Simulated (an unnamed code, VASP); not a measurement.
**CsNbS3: VASP beside the unnamed code**

Wanted: the spread between two codes on one cell, functional and k mesh. The cell is generated by rule, not measured, and may not be a known phase. The cell is taken from a series of runs on this material, whose earlier steps may have relaxed, scaled, displaced or heated it; both programs get it as it stands.

Method: plane waves, with VASP 6.6.1 beside it; PBEsol, in the unnamed code.

**1. The structure**

The structure is tetragonal, space group I4/mcm (No. 140). The conventional cell has a = 6.890 Å, b = 6.890 Å, c = 9.744 Å, α = 90.00°, β = 90.00°, γ = 90.00°. Cs has 12 S at 3.45 Å nearest. Nb has 6 S at 2.36 to 2.52 Å nearest. Nearest to S lie 2 Nb at 2.44 Å and 4 Cs at 3.45 Å. S has 2 Nb at 2.36 to 2.52 Å and 4 Cs at 3.45 Å nearest. Farther neighbours and most contacts between anions are not listed.

As a file:

```cif
data_structure
_symmetry_space_group_name_H-M 'P 1'
_symmetry_Int_Tables_number 1
_cell_length_a 6.8901
_cell_length_b 6.8901
_cell_length_c 6.8901
_cell_angle_alpha 90.000
_cell_angle_beta 60.000
_cell_angle_gamma 60.000
_cell_volume 231.29
loop_
_atom_site_label
_atom_site_type_symbol
_atom_site_fract_x
_atom_site_fract_y
_atom_site_fract_z
_atom_site_occupancy
Cs1 Cs 0.00000 0.00000 0.00000 1
Cs2 Cs 0.00000 0.50000 0.50000 1
Nb3 Nb 0.50000 0.25000 0.75000 1
Nb4 Nb 0.50000 0.75000 0.25000 1
S5 S 0.50000 0.00000 0.00000 1
S6 S 0.50000 0.50000 0.50000 1
S7 S 0.98358 0.50821 0.00821 1
S8 S 0.01642 0.99179 0.49179 1
S9 S 0.50000 0.00821 0.50821 1
S10 S 0.50000 0.49179 0.99179 1
```

**2. VASP: relaxation of cell and atoms, PBEsol, pair 1**

The relaxed volume is the usual yardstick between codes: in a stiff, nearly cubic crystal its relative difference is about their pressure difference at one cell divided by the bulk modulus.

Lines of VASP's logs that name or quote its potential files are left out.

Input file INCAR:

```
SYSTEM = CsNbS3
PREC = Accurate
ENCUT = 500
EDIFF = 1E-07
NELM = 120
ISMEAR = 1
SIGMA = 0.2
LREAL = .FALSE.
ALGO = Normal
GGA = PS
NBANDS = 50
LASPH = .TRUE.
LORBIT = 11
LWAVE = .FALSE.
LCHARG = .FALSE.
ISIF = 3
IBRION = 2
NSW = 80
EDIFFG = -0.005
GGA_COMPAT = .FALSE.
NELMIN = 4
EFERMI = MIDGAP
KPAR = 2
```

Input file POSCAR:

```
CsNbS3
1.0
    4.8720390000      4.8720390000      0.0000000000
    4.8720390000      0.0000000000      4.8720390000
    4.8720390000      0.0000000000     -4.8720390000
Cs Nb S
2 2 6
Direct
    0.0000000000      0.0000000000      0.0000000000
    0.0000000000      0.5000000000      0.5000000000
    0.4999998974      0.2500000513      0.7499999487
    0.4999998974      0.7499999487      0.2500000513
    0.4999998974      0.0000000000      0.0000000000
    0.4999998974      0.5000000000      0.5000000000
    0.9835797702      0.5082100123      0.0082101149
    0.0164202298      0.9917898851      0.4917897825
    0.4999998974      0.0082102175      0.5082101149
    0.4999998974      0.4917898851      0.9917899877
```

Input file KPOINTS:

```
Automatic mesh
0
Gamma
8 8 8
0 0 0
```

PAW data sets: Cs_sv, Nb_sv and S (PBE family, release 64).

The run is started by

```bash
$ mpirun -np 2 vasp_std
```

Numbers of over 12 decimals in the logs are rounded to 6 here.

Log:

```text
[banner, memory and clock lines left out]
running    2 mpi-ranks, on    1 nodes
 distrk:  each k-point on    1 cores,    2 groups
 distr:  one band on    1 cores,    1 groups

 POSCAR found type information on POSCAR CsNbS
 POSCAR found :  3 types and      10 ions
|                                                                             |
|               ----> ADVICE to this user running VASP <----                  |
|                                                                             |
|     You enforced a specific xc type in the INCAR file but a different       |
|     [... a line on the potential file left out ...]
|     I HOPE YOU KNOW WHAT YOU ARE DOING!                                     |
|                                                                             |

 LDA part: xc-table for (Slater+PW92), standard interpolation
 POSCAR, INCAR and KPOINTS ok, starting setup
 FFT: planning ... GRIDC
 FFT: planning ... GRID_SOFT
 FFT: planning ... GRID
 WAVECAR not read
 entering main loop
       N       E                     dE             d eps       ncg     rms          rms(c)
DAV:   1     0.655037062030E+03    0.65504E+03   -0.37649E+04  5948   0.143E+03
DAV:   2    -0.472749834329E+01   -0.65976E+03   -0.63689E+03  8538   0.408E+02
DAV:   3    -0.629851737130E+02   -0.58258E+02   -0.57393E+02  8336   0.113E+02
DAV:   4    -0.671428617634E+02   -0.41577E+01   -0.41489E+01 10288   0.324E+01
DAV:   5    -0.672806097183E+02   -0.13775E+00   -0.13766E+00  9192   0.364E+00    0.165E+01
DAV:   6    -0.610538164557E+02    0.62268E+01   -0.23949E+01  8664   0.242E+01    0.106E+01
DAV:   7    -0.602650328297E+02    0.78878E+00   -0.58576E+00  9522   0.134E+01    0.639E+00
DAV:   8    -0.602682744822E+02   -0.32417E-02   -0.10150E+00  9258   0.637E+00    0.231E+00
DAV:   9    -0.601356375826E+02    0.13264E+00   -0.31788E-01  8978   0.383E+00    0.672E-01
DAV:  10    -0.601348657052E+02    0.77188E-03   -0.26072E-02  7572   0.868E-01    0.306E-01
DAV:  11    -0.601358524812E+02   -0.98678E-03   -0.67374E-03  8804   0.491E-01    0.178E-01
DAV:  12    -0.601351361325E+02    0.71635E-03   -0.17298E-03  8874   0.272E-01    0.424E-02
DAV:  13    -0.601351526164E+02   -0.16484E-04   -0.16215E-04  8294   0.852E-02    0.255E-02
DAV:  14    -0.601351481851E+02    0.44314E-05   -0.24435E-05  8740   0.278E-02    0.630E-03
DAV:  15    -0.601351478155E+02    0.36959E-06   -0.46038E-06  8106   0.903E-03    0.369E-03
DAV:  16    -0.601351480378E+02   -0.22225E-06   -0.66376E-07  7850   0.516E-03    0.232E-03
DAV:  17    -0.601351479469E+02    0.90860E-07   -0.12915E-07  5260   0.283E-03
   1 F= -.60135148E+02 E0= -.60141648E+02  d E =-.601351E+02
[...]
2 F= -.60138897E+02 E0= -.60145229E+02  d E =-.374955E-02
[...]
3 F= -.60139402E+02 E0= -.60145794E+02  d E =-.425435E-02
[...]
4 F= -.60140586E+02 E0= -.60146794E+02  d E =-.118372E-02
[...]
5 F= -.60140740E+02 E0= -.60146830E+02  d E =-.133744E-02
[...]
6 F= -.60141171E+02 E0= -.60147070E+02  d E =-.430809E-03
 trial-energy change:   -0.000431  1 .order   -0.000433   -0.000622   -0.000244
 step:   1.7641(harm=  1.7255)  dis= 0.00484  next Energy=   -60.141253 (dE=-0.514E-03)
 bond charge predicted
       N       E                     dE             d eps       ncg     rms          rms(c)
DAV:   1    -0.601413868758E+02   -0.21631E-03   -0.30744E-02  5924   0.738E-01    0.125E-01
DAV:   2    -0.601413608594E+02    0.26016E-04   -0.21382E-03  8186   0.258E-01    0.548E-02
DAV:   3    -0.601412768774E+02    0.83982E-04   -0.15425E-04  8258   0.622E-02    0.329E-02
DAV:   4    -0.601412566837E+02    0.20194E-04   -0.58309E-05  8694   0.376E-02    0.134E-02
DAV:   5    -0.601412524778E+02    0.42059E-05   -0.10283E-05  8614   0.195E-02    0.775E-03
DAV:   6    -0.601412522922E+02    0.18552E-06   -0.13954E-06  7562   0.633E-03    0.484E-03
DAV:   7    -0.601412522050E+02    0.87256E-07   -0.37119E-07  6132   0.274E-03
   7 F= -.60141252E+02 E0= -.60147002E+02  d E =-.512468E-03
 curvature:  -1.23 expect dE=-0.402E-05 dE for cont linesearch -0.303E-07
 trial: gam= 0.03295 g(F)=  0.951E-08 g(S)=  0.326E-05 ort =-0.457E-05 (trialstep = 0.119E+01)
 search vector abs. value=  0.389E-05
 reached required accuracy - stopping structural energy minimisation
```

Hardware: 2 MPI ranks of AMD EPYC 9R45 (Zen 5), shared host.

OUTCAR, selected parts (step 2):

```text
ion  position               nearest neighbor table
   1  0.000  0.000  0.000-
   2  0.000  0.500  0.500-
   3  0.500  0.250  0.750-   9 2.36  10 2.36   6 2.44   5 2.44   7 2.52   8 2.52
   4  0.500  0.750  0.250-   8 2.36   7 2.36   6 2.44   5 2.44  10 2.52   9 2.52
   5  0.500  0.000  0.000-   3 2.44   4 2.44
   6  0.500  0.500  0.500-   3 2.44   4 2.44
   7  0.984  0.508  0.008-   4 2.36   3 2.52
   8  0.016  0.992  0.492-   4 2.36   3 2.52
   9  0.500  0.008  0.508-   3 2.36   4 2.52
  10  0.500  0.492  0.992-   3 2.36   4 2.52

  LATTYP: Found a face centered cubic cell.
 ALAT       =     9.7440780000

 Subroutine GETGRP returns: Found 16 space group operations
 (whereof  8 operations were pure point group operations)

The static configuration has the point symmetry D_4 .
 The point group associated with its full space group is D_4h.

 Found     59 irreducible k-points:

   k-points           NKPTS =     59   k-points in BZ     NKDIM =     59   number of bands    NBANDS=     50

   dimension x,y,z NGX =    50 NGY =   50 NGZ =   50
   dimension x,y,z NGXF=   100 NGYF=  100 NGZF=  100

   ENCUT  =  500.0 eV  36.75 Ry    6.06 a.u.  12.56 12.56 12.56*2*pi/ulx,y,z

   NELECT =      80.0000    total number of electrons

 k-points in reciprocal lattice and weights: Automatic mesh
   0.00000000  0.00000000  0.00000000       0.002
   0.12500000  0.00000000  0.00000000       0.008
   0.00000000 -0.12500000  0.12500000       0.004
   0.25000000  0.00000000  0.00000000       0.008
   0.00000000 -0.25000000  0.25000000       0.004
   0.37500000  0.00000000  0.00000000       0.008
   0.00000000 -0.37500000  0.37500000       0.004
   0.50000000  0.00000000  0.00000000       0.004
   0.00000000  0.50000000  0.50000000       0.002
[...]
-0.25000000  0.25000000  0.25000000       0.008
   0.50000000  0.25000000 -0.25000000       0.004

 average (electrostatic) potential at core
       1 -44.9823       2 -44.9823       3 -84.9926       4 -84.9926       5 -86.4567
       6 -86.4567       7 -86.4545       8 -86.4545       9 -86.4545      10 -86.4545

 E-fermi :   4.3999

 k-point     1 :       0.0000    0.0000    0.0000
  band No.  band energies     occupation
    ...
     36       3.7679      2.00007
     37       3.7679      2.00007
     38       4.1914      2.05800
     39       4.1914      2.05800
     40       4.1949      2.05508
     41       4.5915     -0.04037
     42       4.5915     -0.04037
     43       4.6652     -0.06816
     44       5.8676     -0.00000
     45       5.8956     -0.00000
    ...

 k-point     2 :       0.1250    0.0000    0.0000
  band No.  band energies     occupation
    ...
     36       3.7779      2.00010
     37       3.8099      2.00025
     38       3.8361      2.00050
     39       4.2587      1.92407
     40       4.3113      1.67437
     41       4.5821     -0.02649
     42       4.6841     -0.06196
     43       4.7629     -0.02775
     44       5.9035     -0.00000
     45       6.4915     -0.00000
    ...

 k-point     3 :       0.0000   -0.1250    0.1250
  band No.  band energies     occupation
    ...
     36       3.6872      2.00001
     37       3.8409      2.00056
     38       3.8409      2.00056
     39       4.3263      1.57848
     40       4.3263      1.57848
     41       4.6570     -0.06987
     42       4.6698     -0.06690
     43       4.6698     -0.06690
     44       5.8822     -0.00000
     45       6.5055     -0.00000
    ...

  Total       -0.0141931     -0.0141931     -0.0164918      0.0000000      0.0000000     -0.0000000
  in kB       -0.0980356     -0.0980356     -0.1139127      0.0000000      0.0000000     -0.0000000
  external PRESSURE =      -0.1033280 kB  Pullay stress =       0.0000000 kB

  energy-cutoff  :      500.00
  volume of cell :      231.96
      direct lattice vectors                 reciprocal lattice vectors
     4.881033609  4.881033609  0.000000000    -0.000000000  0.204874639  0.000000000
     4.881033609 -0.000000000  4.868014438     0.102437320 -0.102437320  0.102711281
     4.881033609  0.000000000 -4.868014438     0.102437320 -0.102437320 -0.102711281

 POSITION                                       TOTAL-FORCE (eV/Angst)
 -----------------------------------------------------------------------------------
      0.00000      0.00000      0.00000        -0.000000      0.000000     -0.000000
      4.88103      0.00000      0.00000        -0.000000      0.000000     -0.000000
      7.32155      2.44052     -2.43401         0.000000     -0.000000      0.000000
      7.32155      2.44052      2.43401        -0.000000      0.000000     -0.000000
      2.44052      2.44052      0.00000        -0.000000     -0.000000     -0.000000
      7.32155      2.44052      0.00000        -0.000000     -0.000000     -0.000000
      7.32155      4.81725      2.43401         0.000000     -0.000222      0.000000
      7.32155      0.06378      2.43401        -0.000000      0.000222     -0.000000
      4.94481      2.44052     -2.43401         0.000222     -0.000000      0.000000
      9.69829      2.44052     -2.43401        -0.000222      0.000000     -0.000000
 -----------------------------------------------------------------------------------
    total drift:                                0.003401      0.003401      0.000000

  FREE ENERGIE OF THE ION-ELECTRON SYSTEM (eV)
  ---------------------------------------------------
  free  energy   TOTEN  =       -60.1412522050 eV

  energy  without entropy=      -60.1585012056  energy(sigma->0) =      -60.14700187

 reached required accuracy - stopping structural energy minimisation

 total charge
# of ion       s       p       d       tot
------------------------------------------
    1        1.848   4.683   0.064   6.595
    2        1.848   4.683   0.064   6.595
    3        2.169   6.045   2.251  10.465
    4        2.169   6.045   2.251  10.465
    5        1.334   2.381   0.000   3.715
    6        1.334   2.381   0.000   3.715
    7        1.334   2.382   0.000   3.716
    8        1.334   2.382   0.000   3.716
    9        1.334   2.382   0.000   3.716
   10        1.334   2.382   0.000   3.716
--------------------------------------------------
tot         16.039  35.746   4.629  56.414

[... 3 further parts left out ...]
```

Methfessel-Paxton smearing is not meant for a cell with a gap.

(Continued in part 2 of 3.)

[Lines on the potential files, build, host, timing and source positions are cut from VASP's logs without a mark.]

[Logs are printed without paths, hosts, clocks, repeated set-up lines and the standing remarks that a program may print on its own settings, such as how far it seeks lower states.]

[Hosts, paths, dates, database ids (printed as entryN), source tags and the programs' standing remarks are cut or masked in the printed files.]

[VASP runs that did not converge can be left out without a line of their own.]
